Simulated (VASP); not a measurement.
All values below come from PBEsol GGA, VASP's PBE PAW potentials (set 64) (plane waves; VASP 6.6.1).

Gaps are without spin-orbit coupling.

```yaml
volume_per_atom: 25.17 Å³/atom
band gap (over mesh and band path): 0.98 eV
smallest direct gap (over mesh and band path): 0.99 eV
```

Task: Which relaxed crystal gives these values?
A. AlGaSb2, R3m (160)
B. ZrSe2, P-3m1 (164)
C. TlBiS2, R-3m (166)
D. PbS, Cmcm (63)

Result: D, PbS, Cmcm (63)
